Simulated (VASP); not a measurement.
# Ni5C2 in VASP: a series of runs

The runs below take Ni5C2 through single point, with LDA, PBE, PBE+D3(BJ), PBE+D4, PBE+TS.

Everything below comes from runs of VASP 6.6.1. Logs are shortened: lines on timing, memory, paths and dates and some standing lists are left out, and cuts for length are marked.

## (1) The slab as given

The cell holds a slab with vacuum, 7 atoms: a = 2.492 Å, b = 2.492 Å, c = 23.086 Å, α = 90.00°, β = 90.00°, γ = 120.00°.

The cell was built by a generator and needn't be a form met in nature.

## (2) Single point, LDA, collinear spin, ferromagnetic start

File INCAR:

```
PREC = Accurate
ENCUT = 520
EDIFF = 1E-7
ISMEAR = -1
SIGMA = 0.05
LREAL = False
LASPH = True
NELM = 120
ALGO = Normal
ISIF = 2
LWAVE = False
LCHARG = False
ISPIN = 2
MAGMOM = 1 1 1 1 1 0 0
LORBIT = 11
LMAXMIX = 4
```

File KPOINTS:

```
Automatic mesh
0
Gamma
  12 12 1
```

File POSCAR:

```
Ni5C2
1.0
    2.4920000000      0.0000000000      0.0000000000
   -1.2460000000      2.1581353062      0.0000000000
    0.0000000000      0.0000000000     23.0860000000
Ni C
5 2
Direct
    0.0000000000      0.0000000000      0.2815559213
    0.3333333333      0.6666666667      0.3696612666
    0.6666666667      0.3333333333      0.4577666118
    0.0000000000      0.0000000000      0.5458719570
    0.3333333333      0.6666666667      0.6339773023
    0.3333333333      0.6666666667      0.7184440787
    0.6666666667      0.3333333333      0.7184440787
```

Potentials or basis: VASP PAW LDA potentials, release 64 (Ni, C).

Run with:

```
$ cat potpaw_LDA.64/Ni/POTCAR potpaw_LDA.64/C/POTCAR > POTCAR
$ mpirun -np 1 vasp_std > vasp.out
```

OUTCAR:

```text
PREC = Accurate
   ENCUT = 520
   EDIFF = 1E-7
   ISMEAR = -1
   LREAL = False
   LASPH = True
   NELM = 120
   ISIF = 2
   ISPIN = 2
   LORBIT = 11

 ion  position               nearest neighbor table
   1  0.000  0.000  0.282-   2 2.49   2 2.49   2 2.49
   2  0.333  0.667  0.370-   3 2.49   3 2.49   3 2.49   1 2.49   1 2.49   1 2.49
   3  0.667  0.333  0.458-   2 2.49   2 2.49   4 2.49   4 2.49   4 2.49   2 2.49
   4  0.000  0.000  0.546-   3 2.49   3 2.49   3 2.49   5 2.49   5 2.49   5 2.49
   5  0.333  0.667  0.634-   6 1.95   7 2.42   7 2.42   7 2.42   4 2.49   4 2.49   4 2.49
   6  0.333  0.667  0.718-   7 1.44   7 1.44   7 1.44   5 1.95
   7  0.667  0.333  0.718-   6 1.44   6 1.44   6 1.44   5 2.42   5 2.42   5 2.42

  LATTYP: Found a hexagonal cell.
 ALAT       =     2.4920000000
 C/A-ratio  =     9.2640449438

  Lattice vectors:

 A1 = (   2.4920000000,   0.0000000000,   0.0000000000)
 A2 = (  -1.2460000000,   2.1581353062,   0.0000000000)
 A3 = (   0.0000000000,   0.0000000000,  23.0860000000)

Analysis of symmetry for initial positions (statically):
=====================================================================
 Subroutine PRICEL returns:
 Original cell was already a primitive cell.

 Routine SETGRP: Setting up the symmetry group for a
 hexagonal supercell.

 Subroutine GETGRP returns: Found  6 space group operations
 (whereof  6 operations were pure point group operations)
 out of a pool of 24 trial point group operations.

The static configuration has the point symmetry C_3v.

Analysis of symmetry for dynamics (positions and initial velocities):
=====================================================================
 Subroutine PRICEL returns:
 Original cell was already a primitive cell.

 Routine SETGRP: Setting up the symmetry group for a
 hexagonal supercell.

 Subroutine GETGRP returns: Found  6 space group operations
 (whereof  6 operations were pure point group operations)
 out of a pool of 24 trial point group operations.

The dynamic configuration has the point symmetry C_3v.

Analysis of structural, dynamic, and magnetic symmetry:
=====================================================================
 Subroutine PRICEL returns:
 Original cell was already a primitive cell.

 Routine SETGRP: Setting up the symmetry group for a
 hexagonal supercell.

 Subroutine GETGRP returns: Found  6 space group operations
 (whereof  6 operations were pure point group operations)
 out of a pool of 24 trial point group operations.

The overall configuration has the point symmetry C_3v.

 Subroutine INISYM returns: Found  6 space group operations
 (whereof  6 operations are pure point group operations),
 and found     1 'primitive' translations

----------------------------------------------------------------------------------------

                                     Primitive cell

  volume of cell :     124.1582

  direct lattice vectors                    reciprocal lattice vectors
     2.492000000  0.000000000  0.000000000     0.401284109  0.231681488  0.000000000
    -1.246000000  2.158135306  0.000000000     0.000000000  0.463362977  0.000000000
     0.000000000  0.000000000 23.086000000     0.000000000  0.000000000  0.043316296

  length of vectors
     2.492000000  2.492000000 23.086000000     0.463362977  0.463362977  0.043316296

  position of ions in fractional coordinates (direct lattice)
     0.000000000  0.000000000  0.281555921
     0.333333333  0.666666667  0.369661267
     0.666666667  0.333333333  0.457766612
     0.000000000  0.000000000  0.545871957
     0.333333333  0.666666667  0.633977302
     0.333333333  0.666666667  0.718444079
     0.666666667  0.333333333  0.718444079

  ion indices of the primitive-cell ions
   primitive index   ion index
                 1           1
                 2           2
                 3           3
                 4           4
                 5           5
[... 34 lines left out ...]
  0.250000 -0.000000  0.000000      6.000000
  0.333333 -0.000000  0.000000      6.000000
  0.416667 -0.000000  0.000000      6.000000
[... 11 lines left out ...]
  0.333333  0.250000  0.000000     12.000000
  0.333333  0.333333  0.000000      2.000000
   k-points           NKPTS =     19   k-points in BZ     NKDIM =     19   number of bands    NBANDS=     37
   number of dos      NEDOS =    301   number of ions     NIONS =      7
   total plane-waves  NPLWV =  72000
   dimension x,y,z NGX =    20 NGY =   20 NGZ =  180
   dimension x,y,z NGXF=    40 NGYF=   40 NGZF=  360
   ions per type =               5   2
   NGX,Y,Z   is equivalent  to a cutoff of  13.34, 13.34, 12.96 a.u.
   NGXF,Y,Z  is equivalent  to a cutoff of  26.68, 26.68, 25.92 a.u.
 SYSTEM =  unknown system
   PREC   = accura    normal or accurate (medium, high low for compatibility)
   ISTART =      0    job   : 0-new  1-cont  2-samecut
   ICHARG =      2    charge: 1-file 2-atom 10-const
   ISPIN  =      2    spin polarized calculation?
   LNONCOLLINEAR =      F non collinear calculations
   LSORBIT =      F    spin-orbit coupling
   LASPH  =      T    aspherical Exc in radial PAW
   ENCUT  =  520.0 eV  38.22 Ry    6.18 a.u.   4.63  4.63 42.92*2*pi/ulx,y,z
   NELM   =    120;   NELMIN=  2; NELMDL= -5     # of ELM steps
   EDIFF  = 0.1E-06   stopping-criterion for ELM
   LREAL  =      F    real-space projection
   EDIFFG = 0.1E-05   stopping-criterion for IOM
   NSW    =      0    number of steps for IOM
   IBRION =     -1    ionic relax: 0-MD 1-quasi-New 2-CG
   NFREE  =      0    steps in history (QN), initial steepest desc. (CG)
   ISIF   =      2    stress and relaxation
   ISYM   =      2    0-nonsym 1-usesym 2-fastsym
   POTIM  = 0.5000    time-step for ionic-motion
   TEBEG  =    0.0;   TEEND  =   0.0 temperature during run
   PSTRESS=    0.0 pullay stress
   NELECT =      58.0000    total number of electrons
   NUPDOWN=      -1.0000    fix difference up-down
   EMIN   =  10.00;   EMAX   =-10.00  energy-range for DOS
   EFERMI =   0.00;   METHOD = LEGACY
   ISMEAR =    -1;   SIGMA  =   0.05  broadening in eV -4-tet -1-fermi 0-gaus
   EFERMI_NEDOS =   21; number of points for ismear=-14 and -15
   IALGO  =     38    algorithm
   IMIX   =      4    mixing-type and parameters
     AMIX     =   0.40;   BMIX     =  1.00
     AMIX_MAG =   1.60;   BMIX_MAG =  1.00
  volume/ion in A,a.u.               =      17.74       119.69
  Fermi-wavevector in a.u.,A,eV,Ry     =   1.270259  2.400442 21.953797  1.613559
  Thomas-Fermi vector in A             =   2.403256
   LORBIT       =     11    0 simple, 1 ext, 2 COOP (PROOUT), +10 PAW based schemes
   GGA     = CA    functional components
   LHFCALC =     F    Hartree Fock is set to
   AEXX    =    0.0000 exact exchange contribution
   IVDW    =     0    specifies the selected vdW correction
   LEPSILON=     F    determine dielectric tensor
   LRPA    =     F    only Hartree local field effects (RPA)
 spin polarized calculation
  energy-cutoff  :      520.00
  volume of cell :      124.16
 maximum number of plane-waves:      3374
 NGX is ok and might be reduce to    20
   NGX =  9   NGY =  9   NGZ = 85

 number of electron      58.0000012 magnetization       2.6394015

 Free energy of the ion-electron system (eV)
  ---------------------------------------------------
  ext. energy  EPLUGINS =         0.00000000
  ---------------------------------------------------
  free energy    TOTEN  =       -51.47113590 eV

  energy without entropy =      -51.38536701  energy(sigma->0) =      -51.42825146

 E-fermi :   2.7866     XC(G=0):  -7.9128

 val. band max:        2.7846711576   @ k =   0.4167  -0.0000   0.0000
 cond. band min:       2.7874907263   @ k =   0.5000  -0.0000   0.0000
 fundamental gap:      0.0028195688
 Fermi energy:         2.7866077388

 spin component 1

 k-point     1 :       0.0000    0.0000    0.0000
  band No.  band energies     occupation
      1     -17.7073      1.00000
      2      -7.1545      1.00000
      3      -5.7339      1.00000
      4      -4.6716      1.00000
      5      -3.3093      1.00000
      6      -2.2914      1.00000
[... 749 lines left out ...]
     36       8.6713      0.00000
     37       9.7533      0.00000
 Fermi energy:         2.7866077388

 spin component 2

 k-point     1 :       0.0000    0.0000    0.0000
  band No.  band energies     occupation
      1     -17.6914      1.00000
      2      -7.1294      1.00000
      3      -5.6997      1.00000
      4      -4.6343      1.00000
      5      -3.2417      1.00000
      6      -2.1039      1.00000
[... 749 lines left out ...]
     36       8.8941      0.00000
     37       9.9875      0.00000

------------------------ aborting loop because EDIFF is reached ----------------------------------------

  FORCE on cell =-STRESS in cart. coord.  units (eV):
  Direction    XX          YY          ZZ          XY          YZ          ZX
  --------------------------------------------------------------------------------------
  -------------------------------------------------------------------------------------
  Total       -6.3374062     -6.3374062     -4.5020226     -0.0000000      0.0000000      0.0000000
  in kB      -81.7799287    -81.7799287    -58.0955484     -0.0000000      0.0000000      0.0000000
  external PRESSURE =     -73.8851353 kB  Pullay stress =       0.0000000 kB

 VOLUME and BASIS-vectors are now :
 -----------------------------------------------------------------------------
  energy-cutoff  :      520.00
  volume of cell :      124.16
      direct lattice vectors                 reciprocal lattice vectors
     2.492000000  0.000000000  0.000000000     0.401284109  0.231681488  0.000000000
    -1.246000000  2.158135306  0.000000000     0.000000000  0.463362977  0.000000000
     0.000000000  0.000000000 23.086000000     0.000000000  0.000000000  0.043316296

 POSITION                                       TOTAL-FORCE (eV/Angst)
 -----------------------------------------------------------------------------------
      0.00000      0.00000      6.50000         0.000000      0.000000      0.742928
     -0.00000      1.43876      8.53400        -0.000000     -0.000000     -0.119228
      1.24600      0.71938     10.56800         0.000000     -0.000000      0.016321
      0.00000      0.00000     12.60200         0.000000      0.000000     -0.085378
     -0.00000      1.43876     14.63600         0.000000     -0.000000     -0.931409
     -0.00000      1.43876     16.58600        -0.000000     -0.000000      0.533004
      1.24600      0.71938     16.58600         0.000000      0.000000     -0.156238
 -----------------------------------------------------------------------------------
    total drift:                                0.000000     -0.000000     -0.000705

  FREE ENERGIE OF THE ION-ELECTRON SYSTEM (eV)
  ---------------------------------------------------
  free  energy   TOTEN  =       -51.4711358989 eV

  energy  without entropy=      -51.3853670117  energy(sigma->0) =      -51.42825146

 total charge

# of ion       s       p       d       tot
------------------------------------------
    1        0.486   0.374   8.318   9.179
    2        0.491   0.488   8.323   9.302
    3        0.495   0.491   8.324   9.310
    4        0.496   0.495   8.322   9.313
    5        0.472   0.530   8.452   9.454
    6        0.841   1.814   0.000   2.655
    7        0.845   1.759   0.000   2.604
--------------------------------------------------
tot          4.127   5.950  41.739  51.816

 magnetization (x)

# of ion       s       p       d       tot
------------------------------------------
    1       -0.006  -0.018   0.610   0.586
    2       -0.007  -0.019   0.642   0.617
    3       -0.005  -0.018   0.586   0.563
    4       -0.005  -0.014   0.514   0.495
    5       -0.004  -0.013   0.404   0.387
    6       -0.001  -0.009   0.000  -0.010
    7        0.002   0.023   0.000   0.025
--------------------------------------------------
tot         -0.027  -0.067   2.756   2.663
```

Run time: 9.9 min. Hardware: 1 thread of Intel Xeon Platinum 8488C (Sapphire Rapids), shared host; peak memory 0.3 GiB.

Results:

```
Free energy                                           : -51.4711 eV
Largest force                                         : 0.931 eV/Å
Band gap on the k mesh                                : none (metal or under the smearing width)
Net moment                                            : 2.64 μB per cell
Site moments                                          : Ni +0.59, +0.62, +0.56, +0.49, +0.39; C -0.01, +0.03 μB
Valence electrons inside the program's atomic spheres : Ni 9.18, 9.30, 9.31, 9.45; C 2.65, 2.60
```

Forces on the atoms (eV/Å):
```
Ni   0.000  0.000  0.743
Ni   0.000  0.000 -0.119
Ni   0.000  0.000  0.016
Ni   0.000  0.000 -0.085
Ni   0.000  0.000 -0.931
C    0.000  0.000  0.533
C    0.000  0.000 -0.156
```

## (3) Single point, PBE, collinear spin, ferromagnetic start

Edit INCAR of step 2 so:

```diff
@@ -16 +16,2 @@
 LMAXMIX = 4
+GGA = PE
```

KPOINTS is that of step 2.

POSCAR is that of step 2.

Potentials or basis: VASP PAW PBE potentials, release 64 (Ni, C).

Run with:

```
$ cat potpaw_PBE.64/Ni/POTCAR potpaw_PBE.64/C/POTCAR > POTCAR
$ mpirun -np 1 vasp_std > vasp.out
```

OUTCAR:

```text
PREC = Accurate
   ENCUT = 520
   EDIFF = 1E-7
   ISMEAR = -1
   LREAL = False
   LASPH = True
   NELM = 120
   ISIF = 2
   ISPIN = 2
   LORBIT = 11
   GGA = PE

 ion  position               nearest neighbor table
   1  0.000  0.000  0.282-   2 2.49   2 2.49   2 2.49
   2  0.333  0.667  0.370-   3 2.49   3 2.49   3 2.49   1 2.49   1 2.49   1 2.49
   3  0.667  0.333  0.458-   2 2.49   2 2.49   4 2.49   4 2.49   4 2.49   2 2.49
   4  0.000  0.000  0.546-   3 2.49   3 2.49   3 2.49   5 2.49   5 2.49   5 2.49
   5  0.333  0.667  0.634-   6 1.95   7 2.42   7 2.42   7 2.42   4 2.49   4 2.49   4 2.49
   6  0.333  0.667  0.718-   7 1.44   7 1.44   7 1.44   5 1.95
[... 1759 lines left out ...]
     -0.00000      1.43876      8.53400        -0.000000     -0.000000     -0.122285
      1.24600      0.71938     10.56800        -0.000000     -0.000000      0.007841
      0.00000      0.00000     12.60200         0.000000     -0.000000     -0.077482
     -0.00000      1.43876     14.63600         0.000000      0.000000     -1.028824
     -0.00000      1.43876     16.58600        -0.000000     -0.000000      0.932205
      1.24600      0.71938     16.58600         0.000000     -0.000000      0.101594
 -----------------------------------------------------------------------------------
    total drift:                                0.000001     -0.000001      0.000075

  FREE ENERGIE OF THE ION-ELECTRON SYSTEM (eV)
  ---------------------------------------------------
  free  energy   TOTEN  =       -44.4207970110 eV

  energy  without entropy=      -44.3392847479  energy(sigma->0) =      -44.38004088

 total charge

# of ion       s       p       d       tot
------------------------------------------
    1        0.486   0.378   8.303   9.167
    2        0.491   0.491   8.309   9.291
    3        0.495   0.494   8.310   9.299
    4        0.495   0.499   8.308   9.301
    5        0.471   0.531   8.435   9.437
    6        0.851   1.811   0.000   2.661
    7        0.854   1.756   0.000   2.610
--------------------------------------------------
tot          4.142   5.959  41.665  51.766

 magnetization (x)

# of ion       s       p       d       tot
------------------------------------------
    1       -0.007  -0.024   0.692   0.662
    2       -0.007  -0.025   0.713   0.681
    3       -0.006  -0.024   0.669   0.638
    4       -0.005  -0.020   0.603   0.578
    5       -0.006  -0.018   0.465   0.441
    6       -0.002  -0.015   0.000  -0.017
    7        0.003   0.030   0.000   0.033
--------------------------------------------------
tot         -0.030  -0.097   3.143   3.016
```

Run time: 11 min. Hardware: 1 thread of Intel Xeon Platinum 8488C (Sapphire Rapids), shared host; peak memory 0.37 GiB.

What came out:

- Free energy: -44.4208 eV
- Largest force: 1.029 eV/Å
- Band gap on the k mesh: none (metal or under the smearing width)
- Net moment: 2.96 μB per cell
- Site moments: Ni +0.66, +0.68, +0.64, +0.58, +0.44; C -0.02, +0.03 μB
- Valence electrons inside the program's atomic spheres: Ni 9.17, 9.29, 9.30, 9.44; C 2.66, 2.61

Forces on the atoms (eV/Å):
```
Ni   0.000  0.000  0.187
Ni   0.000  0.000 -0.122
Ni   0.000  0.000  0.008
Ni   0.000  0.000 -0.077
Ni   0.000  0.000 -1.029
C    0.000  0.000  0.932
C    0.000  0.000  0.102
```

## (4) Single point, PBE+D3(BJ), collinear spin, ferromagnetic start

Edit INCAR of step 3 so:

```diff
@@ -17 +17,2 @@
 GGA = PE
+IVDW = 12
```

KPOINTS is that of step 3.

POSCAR is that of step 3.

Run with:

```
$ cat potpaw_PBE.64/Ni/POTCAR potpaw_PBE.64/C/POTCAR > POTCAR
$ mpirun -np 1 vasp_std > vasp.out
```

Wall time 9.9 min (1 thread of Intel Xeon Platinum 8488C (Sapphire Rapids), shared host); peak memory 0.37 GiB.

Results (log left out):

- Free energy: -46.6644 eV
- Largest force: 1.099 eV/Å
- Band gap on the k mesh: none (metal or under the smearing width)
- Net moment: 2.96 μB per cell
- Site moments: Ni +0.66, +0.68, +0.64, +0.58, +0.44; C -0.02, +0.03 μB
- Valence electrons inside the program's atomic spheres: Ni 9.17, 9.29, 9.30, 9.44; C 2.66, 2.61
- Dispersion energy per atom: -0.321 eV

Forces in eV/Å, atoms in the order of the input:
```
Ni   0.000  0.000  0.265
Ni   0.000  0.000  0.000
Ni   0.000  0.000  0.017
Ni   0.000  0.000 -0.096
Ni   0.000  0.000 -1.099
C    0.000  0.000  0.871
C    0.000  0.000  0.043
```

Levels at points of the mesh, in eV from the Fermi level:
Spin up:
| k point | band 27 | band 28 | band 29 | band 30 | band 31 | band 32 | band 33 | band 34 | band 35 | band 36 |
| --- | --- | --- | --- | --- | --- | --- | --- | --- | --- | --- |
| (0.00, 0.00, 0.00) | -1.24 | -1.08 | -1.08 | -0.78 | -0.78 | -0.63 | -0.63 | -0.10 | 2.66 | 4.15 |
| (0.50, 0.00, 0.00) | -0.50 | -0.44 | -0.40 | -0.08 | 0.99 | 1.89 | 2.39 | 2.58 | 3.60 | 5.78 |
Spin down:
| k point | band 24 | band 25 | band 26 | band 27 | band 28 | band 29 | band 30 | band 31 |
| --- | --- | --- | --- | --- | --- | --- | --- | --- |
| (0.00, 0.00, 0.00) | -0.80 | -0.80 | -0.67 | -0.67 | -0.47 | -0.47 | -0.14 | -0.14 |
| (0.50, 0.00, 0.00) | 0.04 | 0.12 | 0.18 | 0.22 | 0.31 | 0.39 | 0.43 | 1.26 |

## (5) Single point, PBE+D4, collinear spin, ferromagnetic start

Edit INCAR of step 4 so:

```diff
@@ -17,2 +17,2 @@
 GGA = PE
-IVDW = 12
+IVDW = 13
```

KPOINTS is that of step 4.

POSCAR is that of step 4.

Run with:

```
$ cat potpaw_PBE.64/Ni/POTCAR potpaw_PBE.64/C/POTCAR > POTCAR
$ mpirun -np 1 vasp_std > vasp.out
```

It took 10 min on 1 thread of Intel Xeon Platinum 8488C (Sapphire Rapids), shared host; peak memory 0.37 GiB.

The run converged. Its results:

```
Free energy                                           : -46.7453 eV
Largest force                                         : 1.100 eV/Å
Band gap on the k mesh                                : none (metal or under the smearing width)
Net moment                                            : 2.96 μB per cell
Site moments                                          : Ni +0.66, +0.68, +0.64, +0.58, +0.44; C -0.02, +0.03 μB
Valence electrons inside the program's atomic spheres : Ni 9.17, 9.29, 9.30, 9.44; C 2.66, 2.61
Dispersion energy per atom                            : -0.332 eV
```

Forces in eV/Å, atoms in the order of the input:
```
Ni   0.000  0.000  0.263
Ni   0.000  0.000 -0.003
Ni   0.000  0.000  0.006
Ni   0.000  0.000 -0.085
Ni   0.000  0.000 -1.100
C    0.000  0.000  0.866
C    0.000  0.000  0.052
```

Levels at points of the mesh, in eV from the Fermi level:
Spin up:
```csv
k point,band 29,band 30,band 31,band 32,band 33,band 34
"(0.00, 0.00, 0.00)",-1.08,-0.78,-0.78,-0.63,-0.63,-0.10
"(0.50, 0.00, 0.00)",-0.40,-0.08,0.99,1.89,2.39,2.58
```
Spin down:
```csv
k point,band 24,band 25,band 26,band 27,band 28,band 29,band 30,band 31
"(0.00, 0.00, 0.00)",-0.80,-0.80,-0.67,-0.67,-0.47,-0.47,-0.14,-0.14
"(0.50, 0.00, 0.00)",0.04,0.12,0.18,0.22,0.31,0.39,0.43,1.26
```

(Part 1 of 2 ends here.)
